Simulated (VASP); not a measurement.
Output of a VASP run:

File OSZICAR:
```
       N       E                     dE             d eps       ncg     rms          rms(c)
DAV:   1     0.632075569894E+02    0.63208E+02   -0.64012E+03  3896   0.896E+02
DAV:   2    -0.128082600222E+02   -0.76016E+02   -0.69486E+02  3712   0.207E+02
DAV:   3    -0.146180471088E+02   -0.18098E+01   -0.17854E+01  4601   0.381E+01
DAV:   4    -0.146375717162E+02   -0.19525E-01   -0.19519E-01  4338   0.356E+00
DAV:   5    -0.146381390326E+02   -0.56732E-03   -0.56731E-03  4694   0.624E-01    0.173E+01
DAV:   6    -0.172345769462E+02   -0.25964E+01   -0.15211E+01  3861   0.905E+01    0.258E+01
DAV:   7    -0.134165225414E+02    0.38181E+01   -0.95863E+00  4488   0.804E+01    0.749E+00
DAV:   8    -0.133843803192E+02    0.32142E-01   -0.39233E-01  4105   0.728E+00    0.350E+00
DAV:   9    -0.133402751962E+02    0.44105E-01   -0.43089E-02  5121   0.440E+00    0.148E+00
DAV:  10    -0.133342876479E+02    0.59875E-02   -0.18618E-02  5137   0.248E+00    0.414E-01
DAV:  11    -0.133337445579E+02    0.54309E-03   -0.17020E-03  5018   0.873E-01    0.205E-01
DAV:  12    -0.133336446021E+02    0.99956E-04   -0.42369E-04  5092   0.232E-01    0.109E-01
DAV:  13    -0.133336785950E+02   -0.33993E-04   -0.10581E-04  4905   0.113E-01    0.590E-02
DAV:  14    -0.133336366825E+02    0.41912E-04   -0.30315E-05  4918   0.896E-02    0.317E-02
DAV:  15    -0.133336364860E+02    0.19651E-06   -0.32213E-05  4488   0.435E-02    0.130E-02
DAV:  16    -0.133336366994E+02   -0.21334E-06   -0.12222E-06  2269   0.230E-02
   1 F= -.13333637E+02 E0= -.13333776E+02  d E =0.417137E-03  mag=     2.3333
```

### OUTCAR
```
------------------------ aborting loop because EDIFF is reached ----------------------------------------
  FORCE on cell =-STRESS in cart. coord.  units (eV):
  Direction    XX          YY          ZZ          XY          YZ          ZX
  --------------------------------------------------------------------------------------
  Total        0.7048091      0.7048091      0.4531513      0.0000000      0.0000000      0.0000000
  in kB       42.5907997     42.5907997     27.3834140      0.0000000      0.0000000      0.0000000
  external PRESSURE =      37.5216711 kB  Pullay stress =       0.0000000 kB
  volume of cell :       26.51
      direct lattice vectors                 reciprocal lattice vectors
     2.671165000  0.000000000  0.000000000     0.374368487  0.000000000  0.000000000
     0.000000000  2.671165000  0.000000000     0.000000000  0.374368487  0.000000000
     0.000000000  0.000000000  3.715907000     0.000000000  0.000000000  0.269113301
 POSITION                                       TOTAL-FORCE (eV/Angst)
 -----------------------------------------------------------------------------------
      0.00000      0.00000      0.00000         0.000000      0.000000      0.000000
      1.33558      1.33558      1.85795         0.000000      0.000000      0.000000
 -----------------------------------------------------------------------------------
    total drift:                                0.000000      0.000000      0.000000
  FREE ENERGIE OF THE ION-ELECTRON SYSTEM (eV)
  ---------------------------------------------------
  free  energy   TOTEN  =       -13.3336366994 eV

  energy  without entropy=      -13.3340538359  energy(sigma->0) =      -13.33377574

 total charge

# of ion       s       p       d       tot
------------------------------------------
    1        0.414   0.451   7.192   8.057
    2        0.723   0.686   8.037   9.446
--------------------------------------------------
tot          1.138   1.137  15.228  17.503

 magnetization (x)

# of ion       s       p       d       tot
------------------------------------------
    1       -0.001  -0.010   1.934   1.922
    2       -0.011  -0.049   0.482   0.423
--------------------------------------------------
tot         -0.012  -0.059   2.416   2.345
```
(Selected blocks of OUTCAR.)

POSCAR:
```
CoPt
1
    2.6711650000     0.0000000000     0.0000000000
    0.0000000000     2.6711650000     0.0000000000
    0.0000000000     0.0000000000     3.7159070000
Co Pt
1 1
Direct
  0.0000000000   0.0000000000   0.0000000000
  0.5000000000   0.5000000000   0.5000000000
```

Q: Reconstruct the remaining input files.

A: Several could match; the one computed here: the input of the run itself, PBE GGA, plane waves, VASP's PBE PAW potentials (set 64).

### INCAR
```
SYSTEM = CoPt
PREC = Accurate
ENCUT = 300
EDIFF = 1E-6
NELM = 100
ALGO = Normal
LREAL = .FALSE.
LASPH = .TRUE.
ISMEAR = 1
SIGMA = 0.1
GGA = PE
LMAXMIX = 6
LWAVE = .FALSE.
LCHARG = .FALSE.
ISIF = 2
ISPIN = 2
LORBIT = 11
```

KPOINTS:
```
Automatic mesh
0
Gamma
8 8 6
0 0 0
```

POTCAR, in this order: Co Pt (PBE.64 set). Program: vasp_std. The INCAR's line for the spin-polarised start is left out here.

At this cut-off the stress carries a Pulay error, which pulls relaxed volumes low. The run has a spin-polarised start.

The structure comes from a computed database's CoPt entry; how it stands against other phases isn't given here. The cell was not relaxed at this level.
